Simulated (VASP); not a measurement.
# HF in VASP: notebook, part 2 of 3

VASP 6.6.1. Earlier steps stand in the parts before.

## (3) Single point, PBE+D3(BJ)

Contents of INCAR:

```
PREC     = Accurate       # precision mode
ENCUT    = 520            # plane-wave cutoff, eV
EDIFF    = 1E-6           # SCF threshold, eV
ISMEAR   = -1             # smearing method
SIGMA    = 0.05           # smearing width, eV
LREAL    = F              # projectors in reciprocal space
LASPH    = T              # aspherical terms in the spheres
NELM     = 100            # most SCF steps
ALGO     = Normal         # electronic algorithm
ISIF     = 2              # what is computed and relaxed
LWAVE    = F              # write WAVECAR
LCHARG   = F              # write CHGCAR
GGA      = PE             # functional
IVDW     = 12             # dispersion correction
NBANDS   = 36             # bands
```

Contents of KPOINTS:

```
Automatic mesh
0
Gamma
  1 1 1
```

Contents of POSCAR:

```
HF
1.0
    5.6836090000      0.0000000000      0.0000000000
    0.0000000000      5.6836090000      0.0000000000
    0.0000000000      0.0000000000      5.6836090000
F H
6 6
Direct
    0.5476449911      0.1547432274      0.6508364668
    0.3387812216      0.8457302394      0.3885735278
    1.0810208795      0.6889460552      0.6595105328
   -0.0206207007      0.2807723051      0.4336857092
    0.1605493974      0.8881152803      1.0024264512
    0.3870779992      0.4883340849      1.0508463900
    0.4215103467      0.1321167589      0.5424370325
    0.2984547318      0.8508854145      0.2259655793
    1.1953672394      0.7431545696      0.5388653583
    0.0109965341      0.4340903817      0.4837243378
    0.1320639755      0.7983659678      0.8636765830
    0.4756484832      0.3937111086      0.9386817425
```

Potentials or basis: VASP PAW PBE potentials, release 64 (F, H).

On the command line:

```console
$ cat potpaw_PBE.64/F/POTCAR potpaw_PBE.64/H/POTCAR > POTCAR
$ mpirun -np 1 vasp_gam > vasp.out
```

OUTCAR:

```text
PREC = Accurate
   ENCUT = 520
   EDIFF = 1E-6
   ISMEAR = -1
   LREAL = F
   LASPH = T
   NELM = 100
   ISIF = 2
   GGA = PE
   IVDW = 12
 IVDW          = 12

 ion  position               nearest neighbor table
   1  0.548  0.155  0.651-   7 0.95
   2  0.339  0.846  0.389-   8 0.95   9 1.32
   3  0.081  0.689  0.660-   9 0.99  11 1.35
   4  0.979  0.281  0.434-  10 0.93
   5  0.161  0.888  0.002-  11 0.95
   6  0.387  0.488  0.051-  12 0.97
   7  0.422  0.132  0.542-   1 0.95
   8  0.298  0.851  0.226-   2 0.95
   9  0.195  0.743  0.539-   3 0.99   2 1.32
  10  0.011  0.434  0.484-   4 0.93
  11  0.132  0.798  0.864-   5 0.95   3 1.35
  12  0.476  0.394  0.939-   6 0.97

  LATTYP: Found a simple cubic cell.
 ALAT       =     5.6836090000

  Lattice vectors:

[... 181 lines left out ...]

 k-point     1 :       0.0000    0.0000    0.0000
  band No.  band energies     occupation
      1     -29.6904      2.00000
      2     -28.6273      2.00000
      3     -27.5342      2.00000
      4     -27.4115      2.00000
      5     -27.1640      2.00000
      6     -27.1064      2.00000
[... 28 lines left out ...]
     35       8.1373      0.00000
     36       8.3734      0.00000

------------------------ aborting loop because EDIFF is reached ----------------------------------------

 Edisp (eV)   -0.24922

 E8    (eV) :    -0.0499

  FORCE on cell =-STRESS in cart. coord.  units (eV):
  Direction    XX          YY          ZZ          XY          YZ          ZX
  --------------------------------------------------------------------------------------
  -------------------------------------------------------------------------------------
  Total       0.40026     1.83776     3.42134     1.67857     0.55989     0.26964
  in kB       3.49284    16.03715    29.85622    14.64793     4.88585     2.35297
  external pressure =       16.46 kB  Pullay stress =        0.00 kB

 VOLUME and BASIS-vectors are now :
 -----------------------------------------------------------------------------
  energy-cutoff  :      520.00
  volume of cell :      183.60
      direct lattice vectors                 reciprocal lattice vectors
     5.683609000  0.000000000  0.000000000     0.175944545  0.000000000  0.000000000
     0.000000000  5.683609000  0.000000000     0.000000000  0.175944545  0.000000000
     0.000000000  0.000000000  5.683609000     0.000000000  0.000000000  0.175944545

 POSITION                                       TOTAL-FORCE (eV/Angst)
 -----------------------------------------------------------------------------------
      3.11260      0.87950      3.69910        -0.478556      0.314436      0.094325
      1.92550      4.80680      2.20850         1.045436      0.200186      1.014438
      0.46049      3.91570      3.74840        -0.631903     -0.964781     -0.431559
      5.56641      1.59580      2.46490         0.135034     -0.601074     -0.341227
      0.91250      5.04770      0.01379         0.304178      1.444043      1.808332
      2.20000      2.77550      0.28899         0.941692     -0.997739     -0.966849
      2.39570      0.75090      3.08300         0.438226      0.006435      0.285715
      1.69630      4.83610      1.28430        -0.816810     -0.074479     -1.809560
      1.11039      4.22380      3.06270         0.048753      0.350455     -0.231515
      0.06250      2.46720      2.74930        -0.090694      0.446353      0.396930
      0.75060      4.53760      4.90880        -0.142685     -0.703716     -0.620897
      2.70340      2.23770      5.33510        -0.752671      0.579882      0.801866
 -----------------------------------------------------------------------------------
    total drift:                                0.000866     -0.000029      0.000493

  FREE ENERGIE OF THE ION-ELECTRON SYSTEM (eV)
  ---------------------------------------------------
  free  energy   TOTEN  =       -48.9489558096 eV

  energy  without entropy=      -48.9489558095  energy(sigma->0) =      -48.94895581
```

OSZICAR:

```text
N       E                     dE             d eps       ncg     rms          rms(c)
DAV:   1     0.462661457692E+03    0.46266E+03   -0.27826E+04    72   0.123E+03
DAV:   2    -0.123287662860E+02   -0.47499E+03   -0.45039E+03   100   0.314E+02
DAV:   3    -0.515927375180E+02   -0.39264E+02   -0.39023E+02    84   0.973E+01
DAV:   4    -0.520978211226E+02   -0.50508E+00   -0.50472E+00    80   0.125E+01
DAV:   5    -0.521024303498E+02   -0.46092E-02   -0.46083E-02    96   0.119E+00    0.122E+01
DAV:   6    -0.487669578307E+02    0.33355E+01   -0.10951E+01    88   0.191E+01    0.492E+00
DAV:   7    -0.487102424197E+02    0.56715E-01   -0.32070E-01    80   0.348E+00    0.293E+00
DAV:   8    -0.486993266003E+02    0.10916E-01   -0.76303E-02    80   0.238E+00    0.295E-01
DAV:   9    -0.486996575901E+02   -0.33099E-03   -0.11881E-02    96   0.737E-01    0.184E-01
DAV:  10    -0.486998699784E+02   -0.21239E-03   -0.14997E-03    80   0.271E-01    0.781E-02
DAV:  11    -0.486997772311E+02    0.92747E-04   -0.22254E-04    80   0.141E-01    0.260E-02
DAV:  12    -0.486997452243E+02    0.32007E-04   -0.94632E-05    88   0.710E-02    0.150E-02
DAV:  13    -0.486997396199E+02    0.56044E-05   -0.18832E-05    80   0.381E-02    0.623E-03
DAV:  14    -0.486997383508E+02    0.12691E-05   -0.30954E-06    88   0.165E-02    0.307E-03
DAV:  15    -0.486997381962E+02    0.15457E-06   -0.24155E-06    72   0.125E-02
   1 F= -.48948956E+02 E0= -.48948956E+02  d E =-.116623E-09
```

It took 11 s on 1 thread of AMD EPYC 7R13 (Zen 3), shared host; peak memory 0.21 GiB.

What came out:

* Free energy: -48.9490 eV
* Pressure: 1.6 GPa
* Largest force: 2.334 eV/Å
* Band gap on the k mesh: 6.74 eV, direct
* Dispersion energy per atom: -0.021 eV

Forces in eV/Å, atoms in the order of the input:
```
F   -0.479  0.314  0.094
F    1.045  0.200  1.014
F   -0.632 -0.965 -0.432
F    0.135 -0.601 -0.341
F    0.304  1.444  1.808
F    0.942 -0.998 -0.967
H    0.438  0.006  0.286
H   -0.817 -0.074 -1.810
H    0.049  0.350 -0.232
H   -0.091  0.446  0.397
H   -0.143 -0.704 -0.621
H   -0.753  0.580  0.802
```

Levels at points of the mesh, in eV from the valence-band top:
| k point | band 20 | band 21 | band 22 | band 23 | band 24 | band 25 | band 26 | band 27 | band 28 | band 29 |
| --- | --- | --- | --- | --- | --- | --- | --- | --- | --- | --- |
| (0.00, 0.00, 0.00) | -0.56 | -0.40 | -0.31 | -0.19 | 0.00 | 6.74 | 10.47 | 10.70 | 11.37 | 11.72 |

As with any semilocal functional, this PBE gap is likely too small.

## (4) Single point, PBE+D3(BJ)

Contents of INCAR:

```
SYSTEM = HF
PREC = Accurate
ENCUT = 520
EDIFF = 1E-6
ISMEAR = -1
SIGMA = 0.05
LREAL = .FALSE.
LASPH = .TRUE.
NELM = 100
ALGO = Normal
ISIF = 2
LWAVE = .FALSE.
LCHARG = .TRUE.
GGA = PE
IVDW = 12
LELF = .TRUE.
LVHAR = .TRUE.
NBANDS = 36
```

Contents of KPOINTS:

```
regular mesh
0
G
  1 1 1
  0 0 0
```

Contents of POSCAR:

```
HF
1.0
    5.6836090000      0.0000000000      0.0000000000
    0.0000000000      5.6836090000      0.0000000000
    0.0000000000      0.0000000000      5.6836090000
F H
6 6
Direct
    0.5587646863      0.1799912696      0.6890516220
    0.3080437096      0.8953114122      0.3558302480
    1.0456736204      0.7041300695      0.6648416525
    0.0013019896      0.3445522027      0.3305822058
    0.1952104728      1.0006142224      0.9644576184
    0.3809551290      0.5144970388      0.9756476915
    0.5666118130      0.0330599800      0.7539399702
    0.2522340998      0.8933936166      0.1930287604
    1.1407188637      0.7860850386      0.5463781903
   -0.0847172985      0.3724218186      0.4672911173
    0.1576990958      0.8917925213      0.8422289429
    0.4995241580      0.4325948530      0.9000619149
```

On the command line:

```console
$ cat potpaw_PBE.64/F/POTCAR potpaw_PBE.64/H/POTCAR > POTCAR
$ mpirun -np 1 vasp_gam > vasp.out
```

It took 13 s on 1 thread of AMD EPYC 7R13 (Zen 3), shared host; peak memory 0.21 GiB.

It converged, with:

* Free energy: -48.7888 eV
* Pressure: 1.2 GPa
* Largest force: 1.822 eV/Å
* Band gap on the k mesh: 6.47 eV, direct
* Dispersion energy per atom: -0.021 eV

Forces in eV/Å, atoms in the order of the input:
```
F    0.266  1.666 -0.689
F   -0.115 -0.500  0.552
F    0.227  0.736  0.067
F    0.129 -0.154 -0.440
F    0.082  0.412  0.134
F   -0.544  0.850  0.599
H    0.064 -1.478  0.699
H    0.091  0.342  0.164
H    0.004 -0.397 -0.774
H   -0.215  0.112  0.410
H   -0.595 -0.768 -0.142
H    0.607 -0.823 -0.579
```

Stress tensor (GPa, compression positive):
```
 0.47 -0.86  0.02
-0.86  1.17  0.45
 0.02  0.45  2.05
```

Levels at points of the mesh, in eV from the valence-band top:
| k point | band 22 | band 23 | band 24 | band 25 | band 26 | band 27 |
| --- | --- | --- | --- | --- | --- | --- |
| (0.00, 0.00, 0.00) | -0.12 | -0.05 | 0.00 | 6.47 | 10.09 | 10.62 |

As with any semilocal functional, this PBE gap is likely too small.

(Continued in part 3 of 3.)
